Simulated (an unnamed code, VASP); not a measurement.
# MoSeS (2H-MoSSe bilayer, 3R (AB)) in two plane-wave programs, part 2 of 2

One calculation is typed for both programs; each brings its own data sets. How far apart do they land? Of the first pair: The structure shown is the start of the unnamed-code relaxation below; VASP solves that cell, so the two are compared at the walk's first step.

VASP 6.6.1 and the unnamed code.

So far: The structure; the unnamed code: relaxation, PBE with D4; VASP: single point, PBE with D4, start cell, pair 1.

## Step 3: VASP: single point, PBE with D4, start cell, pair 1 (continued)

Level of this step: PBE with D4, no spin polarisation; plane waves and PAW (Se, Mo_sv, S) (VASP).

Numbers of over 12 decimals in the logs are rounded to 6 here.

Parts of OUTCAR (step 3):

```text
ion  position               nearest neighbor table
   1  0.333  0.667  0.403-   3 2.61   3 2.61   3 2.61
   2  0.667  0.333  0.530-   4 2.61   4 2.61   4 2.61
   3  0.000  0.000  0.439-   5 2.46   5 2.46   5 2.46   1 2.61   1 2.61   1 2.61
   4  0.333  0.667  0.566-   6 2.46   6 2.46   6 2.46   2 2.61   2 2.61   2 2.61
   5  0.333  0.667  0.470-   3 2.46   3 2.46   3 2.46
   6  0.667  0.333  0.597-   4 2.46   4 2.46   4 2.46

  LATTYP: Found a hexagonal cell.
 ALAT       =     3.2500000000
 C/A-ratio  =    15.5803516923

 Subroutine GETGRP returns: Found  6 space group operations
 (whereof  6 operations were pure point group operations)

The static configuration has the point symmetry C_3v.

 Found     19 irreducible k-points:

   k-points           NKPTS =     19   k-points in BZ     NKDIM =     19   number of bands    NBANDS=     32

   dimension x,y,z NGX =    24 NGY =   24 NGZ =  336
   dimension x,y,z NGXF=    48 NGYF=   48 NGZF=  672

   ENCUT  =  400.0 eV  29.40 Ry    5.42 a.u.   5.30  5.30 82.57*2*pi/ulx,y,z

   NELECT =      52.0000    total number of electrons

 k-points in reciprocal lattice and weights: Automatic mesh
   0.00000000  0.00000000  0.00000000       0.007
   0.08333333  0.00000000  0.00000000       0.042
   0.16666667 -0.00000000  0.00000000       0.042
   0.25000000 -0.00000000  0.00000000       0.042
   0.33333333  0.00000000  0.00000000       0.042
   0.41666667  0.00000000  0.00000000       0.042
   0.50000000 -0.00000000  0.00000000       0.021
   0.08333333  0.08333333  0.00000000       0.042
   0.16666667  0.08333333  0.00000000       0.083
[...]
0.33333333  0.25000000  0.00000000       0.083
   0.33333333  0.33333333  0.00000000       0.014

 dipolmoment           0.000000      0.000000      0.069074 electrons x Angstroem

 average (electrostatic) potential at core
       1 -61.0090       2 -60.4268       3 -84.5713       4 -83.9701       5 -94.1818
       6 -93.5515

 E-fermi :  -1.8995

 k-point     1 :       0.0000    0.0000    0.0000
  band No.  band energies     occupation
    ...
     22      -3.7839      2.00000
     23      -3.1831      2.00000
     24      -3.1830      2.00000
     25      -2.8715      2.00000
     26      -2.3574      1.99979
     27      -0.2025      0.00000
     28      -0.2025      0.00000
     29       0.0032      0.00000
     30       0.0032      0.00000
     31       0.4333      0.00000
    ...

 k-point     2 :       0.0833    0.0000    0.0000
  band No.  band energies     occupation
    ...
     22      -3.8540      2.00000
     23      -3.3397      2.00000
     24      -3.3039      2.00000
     25      -2.8179      2.00000
     26      -2.4362      1.99996
     27      -0.4268      0.00000
     28      -0.2980      0.00000
     29      -0.1970      0.00000
     30       0.0073      0.00000
     31       0.2074      0.00000
    ...

 k-point     3 :       0.1667   -0.0000    0.0000
  band No.  band energies     occupation
    ...
     22      -4.0843      2.00000
     23      -3.5901      2.00000
     24      -3.4905      2.00000
     25      -3.0610      2.00000
     26      -2.6585      2.00000
     27      -1.0401      0.00000
     28      -0.5267      0.00000
     29      -0.4556      0.00000
     30      -0.1575      0.00000
     31       0.1386      0.00000
    ...

  DFT-D4 for vdW energy calculation

  Edisp (eV):   -2.31111

  Total      -4.79684    -4.79684    -9.57081     0.00000     0.00000     0.00000
  in kB     -16.59234   -16.59234   -33.10559     0.00000     0.00000     0.00000
  external pressure =      -22.10 kB  Pullay stress =        0.00 kB

  energy-cutoff  :      400.00
  volume of cell :      463.19
      direct lattice vectors                 reciprocal lattice vectors
     3.250000000  0.000000000  0.000000000     0.307692308  0.177646209  0.000000000
    -1.625000000  2.814583000  0.000000000     0.000000000  0.355292418  0.000000000
     0.000000000  0.000000000 50.636143000     0.000000000  0.000000000  0.019748740

 POSITION                                       TOTAL-FORCE (eV/Angst)
 -----------------------------------------------------------------------------------
      0.00000      1.87639     20.40000        -0.000000      0.000000      1.527608
      1.62500      0.93819     26.84307        -0.000000     -0.000000      1.494908
      0.00000      0.00000     22.20843        -0.000000     -0.000000     -0.366335
      0.00000      1.87639     28.65150         0.000000     -0.000000     -0.400468
      0.00000      1.87639     23.79307        -0.000000     -0.000000     -1.119062
      1.62500      0.93819     30.23614        -0.000000     -0.000000     -1.136650
 -----------------------------------------------------------------------------------
    total drift:                               -0.000000      0.002077      0.000027

  FREE ENERGIE OF THE ION-ELECTRON SYSTEM (eV)
  ---------------------------------------------------
  free  energy   TOTEN  =       -43.8504525096 eV

  energy  without entropy=      -43.8504308186  energy(sigma->0) =      -43.85044166

 vacuum level on the upper side and lower side of the slab         3.638         2.272

 total charge
# of ion       s       p       d       tot
------------------------------------------
    1        1.482   2.286   0.052   3.820
    2        1.485   2.282   0.054   3.820
    3        2.264   6.177   3.847  12.287
    4        2.264   6.177   3.846  12.286
    5        1.364   2.306   0.000   3.670
    6        1.362   2.307   0.000   3.669
--------------------------------------------------
tot         10.220  21.534   7.798  39.552

[... 3 further parts left out ...]
```

This run has no spin polarisation, so a moment on Mo, if there is one, isn't seen. The gap is read on the k-mesh alone, so it is an upper bound where the band edges lie off the mesh.

## Step 4: Comparison

Known differences besides the potentials themselves: the unnamed code cuts the interaction across the vacuum, VASP repeats the sheet with a dipole correction (LDIPOL); the data sets hold 72 valence electrons in the unnamed code (on its default PAW (the set named soft_2) files) and 52 in VASP; the cutoff is 420 eV in the unnamed code and 400 eV in VASP. Total energies have different zeros and are not compared.

Forces (eV/Å; atoms numbered as in POSCAR):

```tsv
atom	unnamed code x, y, z	VASP x, y, z
Se1	0.000, 0.000, 1.552	0.000, 0.000, 1.528
Se2	0.000, 0.000, 1.510	0.000, 0.000, 1.495
Mo3	0.000, 0.000, -0.393	0.000, 0.000, -0.366
Mo4	0.000, 0.000, -0.435	0.000, 0.000, -0.400
S5	0.000, 0.000, -1.105	0.000, 0.000, -1.119
S6	0.000, 0.000, -1.129	0.000, 0.000, -1.137
```

The forces differ by 13 meV/Å r.m.s., which is 2.0 % of the r.m.s. force of 0.641 eV/Å (both taken over all components). Where the cell holds vacuum, a pressure given here is an average over it and none of the material.

## Step 5: unnamed code: relaxation, PBE with D4

This run makes the geometry at which the two programs are then compared.

The structure compared here is the end of the unnamed-code relaxation.

This is the run of step 2 again, met here at its other cell.

## Step 6: VASP: single point, PBE with D4, relaxed cell, pair 2

The same cell, functional, mesh and smearing now go to VASP, with its own data sets.

INCAR

```
SYSTEM = MoSeS
PREC = Accurate
ENCUT = 400
EDIFF = 1E-06
NELM = 120
ISMEAR = -1
SIGMA = 0.05
LREAL = .FALSE.
ALGO = Normal
GGA = PE
IVDW = 13
NBANDS = 32
LASPH = .TRUE.
LORBIT = 11
LWAVE = .FALSE.
LCHARG = .FALSE.
ISIF = 2
LDIPOL = .TRUE.
IDIPOL = 3
DIPOL = 0.5 0.5 0.501
LVHAR = .TRUE.
GGA_COMPAT = .FALSE.
EFERMI = MIDGAP
NELMDL = -8
KPAR = 2
```

POSCAR

```
MoSeS
1.0
    3.2184290926      0.0000000000      0.0000000000
   -1.6092145463      2.7872413545      0.0000000000
    0.0000000000      0.0000000000     50.6361427554
Se Mo S
2 2 2
Direct
    0.3333333333      0.6666666667      0.4071026552
    0.6666666667      0.3333333333      0.5292715805
    0.0000000000      0.0000000000      0.4408349357
    0.3333333333      0.6666666667      0.5629741600
    0.3333333333      0.6666666667      0.4710279507
    0.6666666667      0.3333333333      0.5932080821
```

KPOINTS

```
Automatic mesh
0
Gamma
12 12 1
0 0 0
```

The projector-augmented-wave data sets are Se, Mo_sv and S (PBE family, release 64).

On the command line:

```
mpirun -np 2 vasp_std
```

What it wrote:

```text
[banner, memory and clock lines left out]
running    2 mpi-ranks, on    1 nodes
[...]
LDA part: xc-table for (Slater+PW92), standard interpolation
 [... a notice as in an earlier step ...]

 POSCAR, INCAR and KPOINTS ok, starting setup
[...]
entering main loop
       N       E                     dE             d eps       ncg     rms          rms(c)
DAV:   1     0.392412170183E+03    0.39241E+03   -0.22899E+04  1616   0.102E+03
DAV:   2    -0.770724209165E+01   -0.40012E+03   -0.39455E+03  1720   0.265E+02
DAV:   3    -0.433503990471E+02   -0.35643E+02   -0.35433E+02  1504   0.762E+01
DAV:   4    -0.441535774996E+02   -0.80318E+00   -0.79939E+00  1584   0.123E+01
[...]
DAV:  28    -0.416956524562E+02   -0.13504E-05   -0.30591E-08   800   0.397E-04    0.155E-04
DAV:  29    -0.416956537141E+02   -0.12579E-05   -0.38100E-08   824   0.394E-04    0.806E-05
DAV:  30    -0.416956540233E+02   -0.30921E-06   -0.11739E-08   776   0.220E-04
   1 F= -.44123865E+02 E0= -.44123862E+02  d E =-.593665E-05
```

OUTCAR, selected parts (step 6):

```text
  Edisp (eV):   -2.42821

  Total      -0.14393    -0.14393    -0.12905    -0.00000    -0.00000     0.00000
  in kB      -0.50768    -0.50768    -0.45520    -0.00000    -0.00000     0.00000
  external pressure =       -0.49 kB  Pullay stress =        0.00 kB

 POSITION                                       TOTAL-FORCE (eV/Angst)
 -----------------------------------------------------------------------------------
     -0.00000      1.85816     20.61411         0.000000     -0.000000     -0.035910
      1.60921      0.92908     26.80027        -0.000000     -0.000000     -0.025308
      0.00000      0.00000     22.32218         0.000000     -0.000000      0.041409
     -0.00000      1.85816     28.50684         0.000000     -0.000000      0.050457
     -0.00000      1.85816     23.85104        -0.000000      0.000000     -0.019697
      1.60921      0.92908     30.03777         0.000000     -0.000000     -0.010951
 -----------------------------------------------------------------------------------
    total drift:                                0.000000     -0.000000     -0.001239

  FREE ENERGIE OF THE ION-ELECTRON SYSTEM (eV)
  ---------------------------------------------------
  free  energy   TOTEN  =       -44.1238646013 eV

  energy  without entropy=      -44.1238586647  energy(sigma->0) =      -44.12386163

[... 1 part as in an earlier step ...]

[... 2 further parts left out ...]
[key lines of the parts left out:]
E-fermi :  -1.6919
```

## Step 7: Differences

What differs besides the data sets and the points named for the pairs above, as far as they apply: the data sets hold 72 valence electrons in the unnamed code (on its default PAW (the set named soft_2) files) and 52 in VASP. Total energies have different zeros and are not compared.

The two programs side by side:

```tsv
quantity	unnamed code	VASP	difference
gap on the k mesh (eV)	0.872	0.894	-0.022
```

The largest component of a force difference here is 50 meV/Å. A gap on the mesh is an upper bound, since the band edges may lie between its points. Where the cell holds vacuum, a pressure given here is an average over it and none of the material.

## Step 8: What came out

| Property | Result |
| --- | --- |
| r.m.s. force difference (single point, PBE with D4, start cell, pair 1) | 2.0 % of the r.m.s. force |
| r.m.s. force difference (single point, PBE with D4, relaxed cell, pair 2) | 19 meV/Å |

The r.m.s. force difference is 19 meV/Å (single point, PBE with D4, relaxed cell, pair 2), beyond the 12 meV/Å picked in this series as the mark of a large difference. The data sets hold unlike numbers of valence electrons (72 in the unnamed code and 52 in VASP), so part of the differences may come from the potentials. What causes the difference of the single point, PBE with D4, relaxed cell, pair 2 pair stays open here. Such differences can come from data sets, numerical settings and the points named under the comparisons, not from the functional's error against experiment.

[Lines on the potential files, build, host, timing and source positions are cut from VASP's logs without a mark.]

[Logs are printed without paths, hosts, clocks, repeated set-up lines and the standing remarks that a program may print on its own settings, such as how far it seeks lower states.]

[Hosts, paths, dates, database ids (printed as entryN), source tags and the programs' standing remarks are cut or masked in the printed files.]

[VASP runs that did not converge can be left out without a line of their own.]
